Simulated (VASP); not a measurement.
Calculation: LDA (Ceperley-Alder, Perdew-Zunger), VASP's LDA PAW potentials (set 64) (plane waves; VASP 6.6.1).

Gaps are without spin-orbit coupling.

```json
{
 "volume_per_atom": "12.66 Å³/atom",
 "band gap (over mesh and band path)": "1.21 eV",
 "smallest direct gap (over mesh and band path)": "1.61 eV"
}
```

Question: Which relaxed crystal gives these values?
(A) Li3BrO, Pm-3m (221)
(B) Mg3Sb2, P-3m1 (164)
(C) Cd2TeSe, R3m (160)
(D) NaAuO2, C2/m (12)

Answer: D, NaAuO2, C2/m (12)
